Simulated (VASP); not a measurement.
# Cu2Te (R-3m) in VASP: single point with r2SCAN

Aim: the single point of Cu2Te with r2SCAN.

Everything below comes from runs of VASP 6.6.1. Logs are shortened: lines on timing, memory, paths and dates and some standing lists are left out, and cuts for length are marked.

**1. The cell of the first run**

The structure is trigonal, space group R-3m (No. 166). Conventional cell: a = 4.495 Å, b = 4.495 Å, c = 9.985 Å, α = 90.00°, β = 90.00°, γ = 120.00°. Te (site symmetry -3m) has 8 Cu at 2.66 to 2.73 Å as nearest neighbours. Cu (site symmetry 3m) is surrounded by 4 Te at 2.66 to 2.73 Å and 3 Cu at 2.86 Å.

The cell was built by a generator and needn't be a form met in nature.

**2. Single point, r2SCAN (epitaxial_111 strain +3.9%)**

The input, POSCAR:

```
Cu2Te
1.0
   -0.1973290633      2.9809554464      2.9809554464
    2.9809554464     -0.1973290633      2.9809554464
    2.9809554464      2.9809554464     -0.1973290633
Te Cu
1 2
Direct
    0.0000000000      0.0000000000      0.0000000000
    0.2729922882      0.2729922882      0.2729922882
    0.7270077118      0.7270077118      0.7270077118
```

The input, INCAR.step1:

```
SYSTEM = Cu2Te
PREC = Accurate
ENCUT = 520
ISMEAR = -1
SIGMA = 0.02
LREAL = .False.
LASPH = .True.
NELM = 100
NBANDS = 21
GGA = PE
ALGO = Normal
EDIFF = 1E-4
LWAVE = .True.
LCHARG = .False.
```

The input, INCAR.step2:

```
SYSTEM = Cu2Te
PREC = Accurate
ENCUT = 520
EDIFF = 1E-7
ISMEAR = -1
SIGMA = 0.02
LREAL = .False.
LASPH = .True.
NELM = 100
ALGO = Normal
ISIF = 2
LWAVE = .False.
LCHARG = .False.
METAGGA = R2SCAN
LMIXTAU = .True.
NBANDS = 21
ISTART = 1
```

The input, KPOINTS:

```
Automatic mesh
0
Gamma
  8 8 8
  0 0 0
```

Potentials or basis: VASP PAW PBE potentials, release 64 (Te, Cu).

Command:

```
> cat potpaw_PBE.64/Te/POTCAR potpaw_PBE.64/Cu/POTCAR > POTCAR
> cp INCAR.step1 INCAR
> mpirun -np 1 vasp_std > vasp.out
> cp INCAR.step2 INCAR
> mpirun -np 1 vasp_std > vasp.out
```

OUTCAR:

```text
SYSTEM = Cu2Te
   PREC = Accurate
   ENCUT = 520
   EDIFF = 1E-7
   ISMEAR = -1
   LREAL = .False.
   LASPH = .True.
   NELM = 100
   ISIF = 2
   METAGGA = R2SCAN
   ISTART = 1

 ion  position               nearest neighbor table
   1  0.000  0.000  0.000-   3 2.66   3 2.66   3 2.66   2 2.66   2 2.66   2 2.66   3 2.73   2 2.73

   2  0.273  0.273  0.273-   1 2.66   1 2.66   1 2.66   1 2.73
   3  0.727  0.727  0.727-   1 2.66   1 2.66   1 2.66   1 2.73

  LATTYP: Found a trigonal (rhomboedric) cell.
 ALAT       =     4.2203233888
 COS(alpha) =     0.4328550348

  Lattice vectors:

 A1 = (  -0.1973290633,   2.9809554464,   2.9809554464)
 A2 = (   2.9809554464,  -0.1973290633,   2.9809554464)
 A3 = (   2.9809554464,   2.9809554464,  -0.1973290633)

Analysis of symmetry for initial positions (statically):
=====================================================================
 Subroutine PRICEL returns:
 Original cell was already a primitive cell.

 Routine SETGRP: Setting up the symmetry group for a
 trigonal (rhombohedral) supercell.

 Subroutine GETGRP returns: Found 12 space group operations
 (whereof 12 operations were pure point group operations)
 out of a pool of 12 trial point group operations.

The static configuration has the point symmetry D_3d.

Analysis of symmetry for dynamics (positions and initial velocities):
=====================================================================
 Subroutine PRICEL returns:
 Original cell was already a primitive cell.

 Routine SETGRP: Setting up the symmetry group for a
 trigonal (rhombohedral) supercell.

 Subroutine GETGRP returns: Found 12 space group operations
 (whereof 12 operations were pure point group operations)
 out of a pool of 12 trial point group operations.

The dynamic configuration has the point symmetry D_3d.

 Subroutine INISYM returns: Found 12 space group operations
 (whereof 12 operations are pure point group operations),
 and found     1 'primitive' translations

----------------------------------------------------------------------------------------

                                     Primitive cell

  volume of cell :      58.2309

  direct lattice vectors                    reciprocal lattice vectors
    -0.197329063  2.980955446  2.980955446    -0.151932388  0.162702754  0.162702754
     2.980955446 -0.197329063  2.980955446     0.162702754 -0.151932388  0.162702754
     2.980955446  2.980955446 -0.197329063     0.162702754  0.162702754 -0.151932388

  length of vectors
     4.220323389  4.220323389  4.220323389     0.275731433  0.275731433  0.275731433

  position of ions in fractional coordinates (direct lattice)
     0.000000000  0.000000000  0.000000000
     0.272992288  0.272992288  0.272992288
     0.727007712  0.727007712  0.727007712

  ion indices of the primitive-cell ions
   primitive index   ion index
                 1           1
                 2           2
                 3           3

----------------------------------------------------------------------------------------

 KPOINTS: Automatic mesh

Automatic generation of k-mesh.
 Grid dimensions read from file:
 generate k-points for:    8    8    8

 Generating k-lattice:

  Cartesian coordinates                     Fractional coordinates (reciprocal lattice)
    -0.018991549  0.020337844  0.020337844     0.125000000  0.000000000 -0.000000000
     0.020337844 -0.018991549  0.020337844     0.000000000  0.125000000 -0.000000000
     0.020337844  0.020337844 -0.018991549     0.000000000  0.000000000  0.125000000

  Length of vectors
     0.034466429  0.034466429  0.034466429

  Shift w.r.t. Gamma in fractional coordinates (k-lattice)
     0.000000000  0.000000000  0.000000000

 Subroutine IBZKPT returns following result:
 ===========================================

 Found     65 irreducible k-points:

 Following reciprocal coordinates:
            Coordinates               Weight
  0.000000  0.000000  0.000000      1.000000
  0.125000  0.000000  0.000000      6.000000
  0.250000  0.000000  0.000000      6.000000
  0.375000  0.000000  0.000000      6.000000
  0.500000  0.000000  0.000000      3.000000
  0.125000  0.125000  0.000000      6.000000
[... 16 lines left out ...]
  0.250000  0.125000  0.125000      6.000000
  0.375000  0.125000  0.125000      6.000000
 [... further k-points ...]
   k-points           NKPTS =     65   k-points in BZ     NKDIM =     65   number of bands    NBANDS=     21
   number of dos      NEDOS =    301   number of ions     NIONS =      3
   total plane-waves  NPLWV =  32768
   dimension x,y,z NGX =    32 NGY =   32 NGZ =   32
   dimension x,y,z NGXF=    64 NGYF=   64 NGZF=   64
   ions per type =               1   2
   NGX,Y,Z   is equivalent  to a cutoff of  12.61, 12.61, 12.61 a.u.
   NGXF,Y,Z  is equivalent  to a cutoff of  25.21, 25.21, 25.21 a.u.
 SYSTEM =  Cu2Te
   PREC   = accura    normal or accurate (medium, high low for compatibility)
   ISTART =      1    job   : 0-new  1-cont  2-samecut
   ICHARG =      0    charge: 1-file 2-atom 10-const
   ISPIN  =      1    spin polarized calculation?
   LNONCOLLINEAR =      F non collinear calculations
   LSORBIT =      F    spin-orbit coupling
   LASPH  =      T    aspherical Exc in radial PAW
   ENCUT  =  520.0 eV  38.22 Ry    6.18 a.u.   7.85  7.85  7.85*2*pi/ulx,y,z
   NELM   =    100;   NELMIN=  2; NELMDL=  0     # of ELM steps
   EDIFF  = 0.1E-06   stopping-criterion for ELM
   LREAL  =      F    real-space projection
   EDIFFG = 0.1E-05   stopping-criterion for IOM
   NSW    =      0    number of steps for IOM
   IBRION =     -1    ionic relax: 0-MD 1-quasi-New 2-CG
   NFREE  =      0    steps in history (QN), initial steepest desc. (CG)
   ISIF   =      2    stress and relaxation
   ISYM   =      2    0-nonsym 1-usesym 2-fastsym
   POTIM  = 0.5000    time-step for ionic-motion
   TEBEG  =    0.0;   TEEND  =   0.0 temperature during run
   PSTRESS=    0.0 pullay stress
   NELECT =      28.0000    total number of electrons
   NUPDOWN=      -1.0000    fix difference up-down
   EMIN   =  10.00;   EMAX   =-10.00  energy-range for DOS
   EFERMI =   0.00;   METHOD = LEGACY
   ISMEAR =    -1;   SIGMA  =   0.02  broadening in eV -4-tet -1-fermi 0-gaus
   EFERMI_NEDOS =   21; number of points for ismear=-14 and -15
   IALGO  =     38    algorithm
   IMIX   =      4    mixing-type and parameters
     AMIX     =   0.40;   BMIX     =  1.00
     AMIX_MAG =   1.60;   BMIX_MAG =  1.00
  volume/ion in A,a.u.               =      19.41       130.99
  Fermi-wavevector in a.u.,A,eV,Ry     =   1.282556  2.423680 22.380908  1.644950
  Thomas-Fermi vector in A             =   2.414861
   LORBIT       =      0    0 simple, 1 ext, 2 COOP (PROOUT), +10 PAW based schemes
   METAGGA = R2SCAN    functional components
   LHFCALC =     F    Hartree Fock is set to
   AEXX    =    0.0000 exact exchange contribution
   IVDW    =     0    specifies the selected vdW correction
   LEPSILON=     F    determine dielectric tensor
   LRPA    =     F    only Hartree local field effects (RPA)
 non-spin polarized calculation
  energy-cutoff  :      520.00
  volume of cell :       58.23
 maximum number of plane-waves:      1585
   NGX = 15   NGY = 15   NGZ = 15

 number of electron      28.0000006 magnetization

 Free energy of the ion-electron system (eV)
  ---------------------------------------------------
  ext. energy  EPLUGINS =         0.00000000
  ---------------------------------------------------
  free energy    TOTEN  =       -46.80433209 eV

  energy without entropy =      -46.80423554  energy(sigma->0) =      -46.80428382

 E-fermi :   7.0187     XC(G=0): -11.1148

 val. band max:        6.9404718133   @ k =   0.1250   0.0000   0.0000
 cond. band min:       7.0876585729   @ k =   0.0000   0.0000   0.0000
 fundamental gap:      0.1471867596
 Fermi energy:         7.0186756499

 k-point     1 :       0.0000    0.0000    0.0000
  band No.  band energies     occupation
      1      -6.8885      2.00000
      2       1.8839      2.00000
      3       1.8839      2.00000
      4       2.6213      2.00000
      5       3.4369      2.00000
      6       3.4369      2.00000
[... 13 lines left out ...]
     20      14.8855      0.00000
     21      15.7492      0.00000

 k-point     2 :       0.1250    0.0000    0.0000
  band No.  band energies     occupation
      1      -6.7769      2.00000
      2       1.6379      2.00000
      3       1.9414      2.00000
      4       2.5724      2.00000
      5       3.4524      2.00000
      6       3.5046      2.00000
[... 13 lines left out ...]
     20      14.1995      0.00000
     21      14.4966      0.00000

 k-point     3 :       0.2500    0.0000    0.0000
  band No.  band energies     occupation
      1      -6.4788      2.00000
      2       0.9389      2.00000
      3       2.0965      2.00000
      4       2.5060      2.00000
      5       3.5029      2.00000
      6       3.6460      2.00000
[... 13 lines left out ...]
     20      13.8523      0.00000
     21      14.5384      0.00000

 k-point     4 :       0.3750    0.0000    0.0000
  band No.  band energies     occupation
      1      -6.1253      2.00000
      2       0.1395      2.00000
      3       2.2857      2.00000
      4       2.4634      2.00000
      5       3.5961      2.00000
      6       3.6919      2.00000
[... 13 lines left out ...]
     20      14.3764      0.00000
     21      16.0836      0.00000

 k-point     5 :       0.5000    0.0000    0.0000
  band No.  band energies     occupation
      1      -5.9556      2.00000
      2      -0.2172      2.00000
      3       2.3804      2.00000
      4       2.4477      2.00000
      5       3.6281      2.00000
      6       3.7229      2.00000
[... 13 lines left out ...]
     20      15.6991      0.00000
     21      16.3665      0.00000

 k-point     6 :       0.1250    0.1250    0.0000
  band No.  band energies     occupation
      1      -6.7326      2.00000
      2       1.6616      2.00000
      3       1.9010      2.00000
      4       2.5150      2.00000
      5       3.4560      2.00000
      6       3.5004      2.00000
[... 13 lines left out ...]
     20      13.6674      0.00000
     21      15.7908      0.00000

 k-point     7 :       0.2500    0.1250    0.0000
  band No.  band energies     occupation
      1      -6.4895      2.00000
      2       1.1552      2.00000
      3       1.9778      2.00000
      4       2.4745      2.00000
      5       3.4856      2.00000
      6       3.5894      2.00000
[... 13 lines left out ...]
     20      14.6150      0.00000
     21      15.2957      0.00000
[... 291 lines left out ...]
      1      -5.6131      2.00000
      2       0.3335      2.00000
      3       1.0746      2.00000
      4       2.5172      2.00000
      5       3.5306      2.00000
      6       3.5987      2.00000
[... 13 lines left out ...]
     20      16.0001      0.00000
     21      18.2049      0.00000

 k-point    21 :       0.5000    0.5000    0.0000
  band No.  band energies     occupation
      1      -5.5605      2.00000
      2      -0.1328      2.00000
      3       2.0265      2.00000
      4       2.5605      2.00000
      5       3.3514      2.00000
      6       3.5729      2.00000
[... 13 lines left out ...]
     20      16.3433      0.00000
     21      16.8675      0.00000

 k-point    22 :       0.1250    0.1250    0.1250
  band No.  band energies     occupation
      1      -6.7563      2.00000
      2       1.8875      2.00000
      3       1.8875      2.00000
      4       2.3405      2.00000
      5       3.4491      2.00000
      6       3.4491      2.00000
[... 13 lines left out ...]
     20      14.4546      0.00000
     21      14.4546      0.00000

 k-point    23 :       0.2500    0.1250    0.1250
  band No.  band energies     occupation
      1      -6.5698      2.00000
      2       1.4706      2.00000
      3       1.9763      2.00000
      4       2.2899      2.00000
      5       3.4751      2.00000
      6       3.5083      2.00000
[... 13 lines left out ...]
     20      13.8138      0.00000
     21      15.0105      0.00000

 k-point    24 :       0.3750    0.1250    0.1250
  band No.  band energies     occupation
      1      -6.2420      2.00000
      2       0.6853      2.00000
      3       2.1340      2.00000
      4       2.2505      2.00000
      5       3.5424      2.00000
      6       3.6190      2.00000
[... 13 lines left out ...]
     20      15.0892      0.00000
     21      16.0117      0.00000

 [... further k-points ...]

------------------------ aborting loop because EDIFF is reached ----------------------------------------

  FORCE on cell =-STRESS in cart. coord.  units (eV):
  Direction    XX          YY          ZZ          XY          YZ          ZX
  --------------------------------------------------------------------------------------
  -------------------------------------------------------------------------------------
  Total       -0.5843832     -0.5843832     -0.5843832      0.3518744      0.3518744      0.3518744
  in kB      -16.0788482    -16.0788482    -16.0788482      9.6815514      9.6815514      9.6815514
  external PRESSURE =     -16.0788482 kB  Pullay stress =       0.0000000 kB

 VOLUME and BASIS-vectors are now :
 -----------------------------------------------------------------------------
  energy-cutoff  :      520.00
  volume of cell :       58.23
      direct lattice vectors                 reciprocal lattice vectors
    -0.197329063  2.980955446  2.980955446    -0.151932388  0.162702754  0.162702754
     2.980955446 -0.197329063  2.980955446     0.162702754 -0.151932388  0.162702754
     2.980955446  2.980955446 -0.197329063     0.162702754  0.162702754 -0.151932388

 POSITION                                       TOTAL-FORCE (eV/Angst)
 -----------------------------------------------------------------------------------
      0.00000      0.00000      0.00000         0.000000      0.000000     -0.000000
      1.57369      1.57369      1.57369        -0.007033     -0.007033     -0.007033
      4.19090      4.19090      4.19090         0.007033      0.007033      0.007033
 -----------------------------------------------------------------------------------
    total drift:                                0.000000      0.000000      0.000000

  FREE ENERGIE OF THE ION-ELECTRON SYSTEM (eV)
  ---------------------------------------------------
  free  energy   TOTEN  =       -46.8043320936 eV

  energy  without entropy=      -46.8042355384  energy(sigma->0) =      -46.80428382
```

It took 2.7 min on 1 thread of Intel Xeon Platinum 8488C (Sapphire Rapids), shared host; peak memory 0.23 GiB.

Results:

```
Free energy            : -46.8043 eV
Pressure               : -1.6 GPa
Largest force          : 0.012 eV/Å
Band gap on the k mesh : none (metal or under the smearing width)
```

Forces on the atoms (eV/Å):
```
Te   0.000  0.000  0.000
Cu  -0.007 -0.007 -0.007
Cu   0.007  0.007  0.007
```

Caveat: the PAW data sets were made with another functional, which shifts forces and pressure a little. The run has no spin-orbit coupling, so splittings on Te are missing.
